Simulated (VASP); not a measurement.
The system is KRuO2.

```
K Ru O
1.0
     3.17006    0.00000    0.00000
     0.00000    3.17006    0.00000
     0.00000    0.00000    6.56205
K Ru O
1 1 2
Cartesian
  0.0000 0.0000 3.2810
  0.0000 0.0000 0.0000
  1.5850 1.5850 1.7354
  1.5850 1.5850 4.8267
```

The cell was built by a generator and needn't be a form met in nature.

```yaml
Program: VASP 6.6.1
Task: relaxation of cell and atoms
Functional: PBE
Potentials_or_basis: VASP PAW PBE potentials, release 64 (K_sv, Ru_pv, O)
Cutoff: 520 eV
k_mesh: 5 × 5 × 3
Occupations: gaussian, width 0.15 eV
Spin: no spin polarisation
```

At the start: pressure -17.0 GPa; volume 16.49 Å³/atom.

Q: Where does the relaxation end?

A: Over 14 steps the energy falls by 987.8 meV/atom and the volume is 12.04 Å³/atom (-26.9 %); space group P4/mmm (No. 123, to 0.05 Å).

Step by step:
| step | energy change (eV) | largest force (eV/Å) | pressure (GPa) | volume (Å³) |
| --- | --- | --- | --- | --- |
| 1 | 0.0000 | 2.9564 | -16.96 | 65.94 |
| 2 | -2.3472 | 3.7942 | -8.18 | 50.65 |
| 3 | -2.8459 | 3.2964 | 19.87 | 41.99 |
| 4 | -2.9073 | 2.9280 | 40.35 | 40.35 |
| 5 | -3.2597 | 0.5129 | 28.18 | 41.08 |
| 6 | -3.9057 | 0.2292 | -3.39 | 49.09 |
| 7 | -3.9084 | 0.2349 | -2.24 | 48.54 |
| 8 | -3.9479 | 0.2308 | -0.66 | 48.28 |
| 9 | -3.9485 | 0.2227 | -0.09 | 48.18 |
| 10 | -3.9490 | 0.2196 | -0.22 | 48.22 |
| 11 | -3.9490 | 0.2188 | -0.40 | 48.23 |
| 12 | -3.9487 | 0.2192 | -0.30 | 48.25 |
| 13 | -3.9490 | 0.2328 | -0.17 | 48.24 |
| 14 | -3.9513 | 0.0634 | 0.23 | 48.18 |

Final structure:
```xyz
4
Lattice="2.7856 0.0000 0.0000 0.0000 2.7856 0.0000 0.0000 0.0000 6.2087" Properties=species:S:1:pos:R:3 pbc="T T T"
K     0.0000    0.0000    3.1044
Ru    0.0000    0.0000    0.0000
O     1.3928    1.3928    1.1694
O     1.3928    1.3928    5.0394
```

Caveat: the k mesh is coarse (spacing up to 0.40 Å⁻¹), so the values aren't converged; the volume moved by over 15 % at a fixed basis, so the end points are rough; an odd number of electrons without spin polarisation forces a metal; a magnetic or distorted state may lie lower; the relaxation stopped at a loose force limit of 0.08 eV/Å, so its end isn't a converged minimum.

Time and hardware: the PBE cell relaxation behind this (4 atoms in its input) took 2.1 min (wall time) on one MPI rank of Intel Xeon Platinum 8488C (Sapphire Rapids). Command: `mpirun -np 1 vasp_std > vasp.out`. The host was shared with other jobs.
